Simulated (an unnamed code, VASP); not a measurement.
# RbReCl3 in two plane-wave programs, part 2 of 2

Aim: how closely do two programs agree when they are given the same cell, functional and k mesh? The cell is generated by rule, not measured, and may not be a known phase. The cell is taken from a series of runs on this material, whose earlier steps may have relaxed, scaled, displaced or heated it; both programs get it as it stands.

VASP 6.6.1 and the unnamed code.

So far: The structure; the unnamed code: relaxation of cell and atoms, PBEsol.

### Step 3. VASP: relaxation of cell and atoms, PBEsol

Level of this step: VASP Kohn-Sham DFT of a periodic cell, PBEsol, VASP PAW PBE potentials, recommended, no spin polarisation; plane waves and PAW (Rb_sv, Re, Cl); invented cell (VASP).

The same cell, functional, mesh and smearing now go to VASP, with its own data sets.

Lines of VASP's logs that name or quote its potential files are left out.

Input file INCAR:

```
SYSTEM = RbReCl3
  PREC = Accurate
  ENCUT = 600
  EDIFF = 1E-6
  ISMEAR = -1
  SIGMA = 0.02
  LREAL = .FALSE.
  LASPH = .TRUE.
  NELM = 100
  ALGO = Normal
  ISIF = 3
  LWAVE = .FALSE.
  LCHARG = .FALSE.
  GGA = PS
  IBRION = 2
  NSW = 100
  EDIFFG = -0.01
```

Input file POSCAR:

```
RbReCl3
1.0
    5.3658000000      0.0000000000      0.0000000000
    0.0000000000      5.3658000000      0.0000000000
    0.0000000000      0.0000000000      5.3658000000
Rb Re Cl
1 1 3
Direct
    0.0000000000      0.0000000000      0.0000000000
    0.5000000000      0.5000000000      0.5000000000
    0.5000000000      0.5000000000      0.0000000000
    0.5000000000      0.0000000000      0.5000000000
    0.0000000000      0.5000000000      0.5000000000
```

Input file KPOINTS:

```
regular mesh
0
G
  4 4 4
  0 0 0
```

PAW data sets: Rb_sv, Re and Cl (PBE family, release 64).

Run with:

```console
$ mpirun -np 1 vasp_std > vasp.out
```

Numbers of over 12 decimals in the logs are rounded to 6 here.

What it wrote:

```text
[banner, memory and clock lines left out]
POSCAR found type information on POSCAR RbReCl
 POSCAR found :  3 types and       5 ions
|                                                                             |
|                                                                             |
|     You enforced a specific xc type in the INCAR file but a different       |
|     [... a line on the potential file left out ...]
|     I HOPE YOU KNOW WHAT YOU ARE DOING!                                     |
|                                                                             |

 LDA part: xc-table for (Slater+PW92), standard interpolation
 POSCAR, INCAR and KPOINTS ok, starting setup
 FFT: planning ... GRIDC
 FFT: planning ... GRID_SOFT
 FFT: planning ... GRID
 WAVECAR not read
 entering main loop
N       E                     dE             d eps       ncg     rms          rms(c)
DAV:   1     0.249159055713E+03    0.24916E+03   -0.17207E+04   660   0.167E+03
DAV:   2    -0.362008385730E+00   -0.24952E+03   -0.24483E+03   800   0.292E+02
DAV:   3    -0.214134833456E+02   -0.21051E+02   -0.20779E+02   744   0.991E+01
DAV:   4    -0.221681103116E+02   -0.75463E+00   -0.74696E+00   652   0.159E+01
DAV:   5    -0.222768034662E+02   -0.10869E+00   -0.10741E+00   662   0.464E+00    0.138E+01
DAV:   6    -0.213571490075E+02    0.91965E+00   -0.60372E+00   722   0.295E+01    0.418E+00
DAV:   7    -0.213371307108E+02    0.20018E-01   -0.29462E-01   744   0.746E+00    0.273E+00
DAV:   8    -0.213370731639E+02    0.57547E-04   -0.27782E-02   666   0.135E+00    0.574E-01
DAV:   9    -0.213378849278E+02   -0.81176E-03   -0.44302E-03   742   0.509E-01    0.144E-01
DAV:  10    -0.213383397483E+02   -0.45482E-03   -0.16384E-03   610   0.240E-01    0.393E-02
DAV:  11    -0.213384108187E+02   -0.71070E-04   -0.15729E-04   600   0.929E-02    0.259E-02
DAV:  12    -0.213384234814E+02   -0.12663E-04   -0.41246E-05   670   0.558E-02    0.575E-03
DAV:  13    -0.213384238909E+02   -0.40952E-06   -0.12256E-06   400   0.146E-02
   1 F= -.21338424E+02 E0= -.21331951E+02  d E =-.213384E+02
[...]
2 F= -.22886234E+02 E0= -.22880860E+02  d E =-.154781E+01
[...]
3 F= -.22928521E+02 E0= -.22923383E+02  d E =-.159010E+01
[...]
4 F= -.22927906E+02 E0= -.22922719E+02  d E =-.158948E+01
[...]
5 F= -.22928429E+02 E0= -.22923296E+02  d E =-.522545E-03
       N       E                     dE             d eps       ncg     rms          rms(c)
DAV:   1    -0.229296035449E+02   -0.11746E-02   -0.32931E-02   646   0.402E+00    0.318E-01
DAV:   2    -0.229287275838E+02    0.87596E-03   -0.17739E-03   642   0.334E-01    0.123E-01
DAV:   3    -0.229285431302E+02    0.18445E-03   -0.74184E-04   690   0.261E-01    0.405E-02
DAV:   4    -0.229285480510E+02   -0.49209E-05   -0.14383E-05   644   0.247E-02    0.231E-02
DAV:   5    -0.229285529798E+02   -0.49287E-05   -0.57945E-06   588   0.186E-02    0.555E-03
DAV:   6    -0.229285538353E+02   -0.85554E-06   -0.40646E-07   374   0.793E-03
   6 F= -.22928554E+02 E0= -.22923408E+02  d E =-.647771E-03
[... lines that VASP prints between these steps are left out, but for these:]
 ZBRENT: extrapolating
 ZBRENT: bracketing found
 ZBRENT: accuracy reached
 reached required accuracy - stopping structural energy minimisation
```

From OUTCAR (step 3):

```text
 ion  position               nearest neighbor table
   1  0.000  0.000  0.000-   3 3.79   4 3.79   5 3.79   4 3.79   5 3.79   3 3.79   5 3.79   5 3.79
                             3 3.79   4 3.79   4 3.79   3 3.79
   2  0.500  0.500  0.500-   3 2.68   4 2.68   5 2.68   3 2.68   4 2.68   5 2.68
   3  0.500  0.500  0.000-   2 2.68   2 2.68   1 3.79   1 3.79   1 3.79   1 3.79
   4  0.500  0.000  0.500-   2 2.68   2 2.68   1 3.79   1 3.79   1 3.79   1 3.79
   5  0.000  0.500  0.500-   2 2.68   2 2.68   1 3.79   1 3.79   1 3.79   1 3.79

----------------------------------------------------------------------------------------

  volume of cell :     154.4911

  direct lattice vectors                    reciprocal lattice vectors
     5.365800000  0.000000000  0.000000000     0.186365500  0.000000000  0.000000000
     0.000000000  5.365800000  0.000000000     0.000000000  0.186365500  0.000000000
     0.000000000  0.000000000  5.365800000     0.000000000  0.000000000  0.186365500

 Following reciprocal coordinates:
            Coordinates               Weight
  0.000000  0.000000  0.000000      1.000000
  0.250000  0.000000  0.000000      6.000000
  0.500000  0.000000  0.000000      3.000000
  0.250000  0.250000  0.000000     12.000000
  0.500000  0.250000  0.000000     12.000000
  0.500000  0.500000  0.000000      3.000000
  0.250000  0.250000  0.250000      8.000000
  0.500000  0.250000  0.250000     12.000000
  0.500000  0.500000  0.250000      6.000000
  0.500000  0.500000  0.500000      1.000000
   k-points           NKPTS =     10   k-points in BZ     NKDIM =     10   number of bands    NBANDS=     22
   number of dos      NEDOS =    301   number of ions     NIONS =      5
   total plane-waves  NPLWV = 110592
   dimension x,y,z NGX =    48 NGY =   48 NGZ =   48
[...]
21       4.0530      2.00000
     22       5.9228      0.00000

 k-point     2 :       0.2500    0.0000    0.0000
  band No.  band energies     occupation
      1     -22.9886      2.00000
      2     -13.2101      2.00000
      3     -12.4415      2.00000
      4     -12.4290      2.00000
      5      -7.1531      2.00000
      6      -7.1531      2.00000
      7      -7.1212      2.00000
      8      -2.7271      2.00000
      9      -1.9672      2.00000
     10      -1.9672      2.00000
     11      -0.5409      2.00000
     12      -0.5409      2.00000
     13      -0.4998      2.00000
     14      -0.2395      2.00000
     15       0.1858      2.00000
     16       0.1858      2.00000
     17       2.5319      2.00000
     18       3.4183      2.00000
     19       3.4183      2.00000
     20       4.0605      2.00000
     21       4.7884      0.00000
     22       7.6368      0.00000

 k-point     3 :       0.5000    0.0000    0.0000
  band No.  band energies     occupation
      1     -22.9863      2.00000
      2     -13.0949      2.00000
      3     -12.4395      2.00000
      4     -12.4229      2.00000
      5      -7.1351      2.00000
      6      -7.1351      2.00000
      7      -7.0723      2.00000
      8      -3.3898      2.00000
      9      -1.8623      2.00000
     10      -1.8623      2.00000
     11      -0.9789      2.00000
     12      -0.9789      2.00000
     13      -0.9751      2.00000
     14      -0.3881      2.00000
     15       0.1073      2.00000
     16       0.1073      2.00000
     17       2.5642      2.00000
     18       4.0672      2.00000
     19       4.2594      1.99743
     20       4.2594      1.99743
     21       4.9517      0.00000
     22       8.8181      0.00000

 k-point     4 :       0.2500    0.2500    0.0000
  band No.  band energies     occupation
      1     -22.9865      2.00000
      2     -13.0783      2.00000
      3     -12.4449      2.00000
      4     -12.4276      2.00000
      5      -7.1622      2.00000
      6      -7.1354      2.00000
      7      -7.1062      2.00000
      8      -3.0144      2.00000
      9      -2.3726      2.00000
     10      -1.8807      2.00000
     11      -1.5054      2.00000
     12      -0.7153      2.00000
     13      -0.4339      2.00000
     14      -0.2904      2.00000
     15      -0.2412      2.00000
     16       0.2622      2.00000
     17       3.3895      2.00000
     18       3.4774      2.00000
     19       3.8431      2.00000
     20       4.3598      1.67325
     21       6.2221      0.00000
     22       8.2991      0.00000

------------------------ aborting loop because EDIFF is reached ----------------------------------------

  FORCE on cell =-STRESS in cart. coord.  units (eV):
  Direction    XX          YY          ZZ          XY          YZ          ZX
  --------------------------------------------------------------------------------------
  augment   -50.53081   -50.53081   -50.53081    -0.00000     0.00000    -0.00000
  -------------------------------------------------------------------------------------
  Total        0.0009179      0.0009179      0.0009179     -0.0000000      0.0000000     -0.0000000
  in kB        0.0129570      0.0129570      0.0129570     -0.0000000      0.0000000     -0.0000000
  external PRESSURE =       0.0129570 kB  Pullay stress =       0.0000000 kB

 VOLUME and BASIS-vectors are now :
 -----------------------------------------------------------------------------
  energy-cutoff  :      600.00
  volume of cell :      113.50
      direct lattice vectors                 reciprocal lattice vectors
     4.841673156 -0.000000000  0.000000000     0.206540171  0.000000000 -0.000000000
    -0.000000000  4.841673156 -0.000000000     0.000000000  0.206540171  0.000000000
     0.000000000 -0.000000000  4.841673156    -0.000000000  0.000000000  0.206540171

 POSITION                                       TOTAL-FORCE (eV/Angst)
 -----------------------------------------------------------------------------------
      0.00000      0.00000      0.00000         0.000000      0.000000      0.000000
      2.42084      2.42084      2.42084        -0.000000     -0.000000      0.000000
      2.42084      2.42084     -0.00000        -0.000000      0.000000      0.000000
      2.42084     -0.00000      2.42084         0.000000     -0.000000      0.000000
     -0.00000      2.42084      2.42084         0.000000     -0.000000      0.000000
 -----------------------------------------------------------------------------------
    total drift:                                0.000000      0.000000     -0.000000

  FREE ENERGIE OF THE ION-ELECTRON SYSTEM (eV)
  ---------------------------------------------------
  free  energy   TOTEN  =       -22.9285538353 eV

  energy  without entropy=      -22.9182619903  energy(sigma->0) =      -22.92340791

 reached required accuracy - stopping structural energy minimisation

[... 6 further parts left out ...]
```

CONTCAR:

```
RbReCl3
   1.00000000000000
     4.8416731556415549   -0.0000000000000000    0.0000000000000000
    -0.0000000000000000    4.8416731556415549   -0.0000000000000000
     0.0000000000000000   -0.0000000000000000    4.8416731556415549
  Rb              Re              Cl
     1     1     3
Direct
     0.0000000000000000    0.0000000000000000    0.0000000000000000
     0.5000000000000000    0.5000000000000000    0.5000000000000000
     0.5000000000000000    0.5000000000000000    0.0000000000000000
     0.5000000000000000    0.0000000000000000    0.5000000000000000
     0.0000000000000000    0.5000000000000000    0.5000000000000000
```

This run has no spin polarisation, so a moment on Re, if there is one, isn't seen. Its electron count is odd, so without a moment it is a metal by construction. The PAW data sets were made with PBE, which is usual practice but a small mismatch for other functionals. The data set Re keeps the semicore shell frozen, which is cheaper and a little less accurate.

### Step 4. Differences

Known differences besides the potentials themselves: the data sets hold 45 valence electrons in the unnamed code (on its default PAW (the set named soft_2) files) and 37 in VASP; the cutoff is 420 eV in the unnamed code and 600 eV in VASP; the unnamed code makes its cores anew for this functional, VASP keeps those of its PBE data sets; the unnamed code adds a Pulay correction to the stress that steers its cell, VASP none. Total energies have different zeros and are not compared.

Compared:

| quantity | unnamed code | VASP | difference |
| --- | --- | --- | --- |
| volume (Å³) | 112.59 | 113.50 | -0.80 % |
| edge a after relaxation, in the typed setting (Å) | 4.829 | 4.842 | -0.27 % |

### Step 5. Summary of results

```yaml
difference_in_volume_relaxation_of_cell_and_atoms_pbesol: -0.80 %
```

What this shows: The difference in volume is -0.80 % (relaxation of cell and atoms, PBEsol), within the 1.2 % picked in this series as the mark of a large difference, as far as the stopping tolerances let one tell. The data sets hold unlike numbers of valence electrons (45 in the unnamed code and 37 in VASP), so part of the differences may come from the potentials. Such differences can come from data sets, numerical settings and the points named under the comparisons, not from the functional's error against experiment.

[Lines on the potential files, build, host, timing and source positions are cut from VASP's logs without a mark.]

[Logs are printed without paths, hosts, clocks, repeated set-up lines and the standing remarks that a program may print on its own settings, such as how far it seeks lower states.]

[Hosts, paths, dates, database ids (printed as entryN), source tags and the programs' standing remarks are cut or masked in the printed files.]

[VASP runs that did not converge can be left out without a line of their own.]
